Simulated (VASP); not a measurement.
All values below come from vdW-DF2, VASP's PBE PAW potentials (set 64) (plane waves; VASP).

Input for VASP

### POSCAR
```
Ca
1
    0.0000000000     2.7457970045     2.7457970045
    2.7457970045     0.0000000000     2.7457970045
    2.7457970045     2.7457970045     0.0000000000
Ca
1
Direct
  0.0000000000   0.0000000000   0.0000000000
```

**KPOINTS**
```
k-points along high-symmetry lines
15
Line-mode
Reciprocal
  0.000000   0.000000   0.000000 ! GAMMA
  0.500000   0.000000   0.500000 ! X

  0.500000   0.000000   0.500000 ! X
  0.625000   0.250000   0.625000 ! U

  0.375000   0.375000   0.750000 ! K
  0.000000   0.000000   0.000000 ! GAMMA

  0.000000   0.000000   0.000000 ! GAMMA
  0.500000   0.500000   0.500000 ! L

  0.500000   0.500000   0.500000 ! L
  0.500000   0.250000   0.750000 ! W

  0.500000   0.250000   0.750000 ! W
  0.500000   0.000000   0.500000 ! X
```

**INCAR**
```
SYSTEM = Ca
PREC = Accurate
ENCUT = 520
EDIFF = 1E-7
NELM = 100
ALGO = Normal
LREAL = .FALSE.
LASPH = .TRUE.
ISMEAR = 0
SIGMA = 0.05
GGA = ML
ZAB_VDW = -1.8867
LUSE_VDW = .TRUE.
AGGAC = 0.0
LWAVE = .FALSE.
LCHARG = .FALSE.
LORBIT = 11
ICHARG = 11
```

POTCAR, in this order: Ca_sv (PBE.64 set). Program: vasp_std. Read from the step before: CHGCAR.

Output

OSZICAR:
```
       N       E                     dE             d eps       ncg     rms          rms(c)
DAV:   1     0.653105013833E+02    0.65311E+02   -0.51643E+03  1620   0.101E+03
DAV:   2     0.176480544858E+01   -0.63546E+02   -0.63204E+02  1689   0.227E+02
DAV:   3     0.505305983072E+00   -0.12595E+01   -0.12497E+01  2575   0.333E+01
DAV:   4     0.465381691348E+00   -0.39924E-01   -0.39898E-01  2392   0.472E+00
DAV:   5     0.464662527001E+00   -0.71916E-03   -0.71874E-03  2624   0.393E-01
DAV:   6     0.464647220066E+00   -0.15307E-04   -0.15306E-04  2353   0.341E-02
DAV:   7     0.464647207415E+00   -0.12651E-07   -0.12581E-07  2567   0.192E-03
   1 F= 0.46464721E+00 E0= 0.46629778E+00  d E =-.330115E-02
```

### OUTCAR
```
 val. band max:        1.9694059655   @ k =   0.5000   0.3571   0.6429

 cond. band min:       1.9909702856   @ k =   0.5000   0.3393   0.6607



 k-point     1 :       0.0000    0.0000    0.0000
  band No.  band energies     occupation
      1     -40.1504      2.00000
      2     -21.0749      2.00000
      3     -21.0749      2.00000
      4     -21.0749      2.00000
      5      -2.0420      2.00000
      6       4.1511      0.00000
      7       4.1511      0.00000
      8       4.1511      0.00000
      9       5.1820      0.00000

 k-point     2 :       0.0357    0.0000    0.0357
  band No.  band energies     occupation
      1     -40.1502      2.00000
      2     -21.0767      2.00000
      3     -21.0755      2.00000
      4     -21.0755      2.00000
      5      -2.0121      2.00000
      6       4.1214      0.00000
      7       4.1630      0.00000
      8       4.1630      0.00000
      9       5.1542      0.00000

 k-point     3 :       0.0714    0.0000    0.0714
  band No.  band energies     occupation
      1     -40.1495      2.00000
      2     -21.0821      2.00000
      3     -21.0775      2.00000
      4     -21.0775      2.00000
      5      -1.9231      2.00000
      6       4.0359      0.00000
      7       4.1989      0.00000
      8       4.1989      0.00000
      9       5.0750      0.00000

 k-point     4 :       0.1071    0.0000    0.1071
  band No.  band energies     occupation
      1     -40.1483      2.00000
      2     -21.0908      2.00000
      3     -21.0808      2.00000
      4     -21.0808      2.00000
      5      -1.7761      2.00000
      6       3.9040      0.00000
      7       4.2590      0.00000
      8       4.2590      0.00000
      9       4.9344      0.00000

 k-point     5 :       0.1429    0.0000    0.1429
  band No.  band energies     occupation
      1     -40.1467      2.00000
      2     -21.1022      2.00000
      3     -21.0850      2.00000
      4     -21.0850      2.00000
...
```

The density is held fixed in this step, so its total energy and stress have no physical meaning. The small difference between the printed band edges is no band gap: they lie at neighbouring k-points of the path, whose spacing leaves it, and fcc Ca is a metal here.

The compound is Ca in the fcc structure. It was relaxed first.
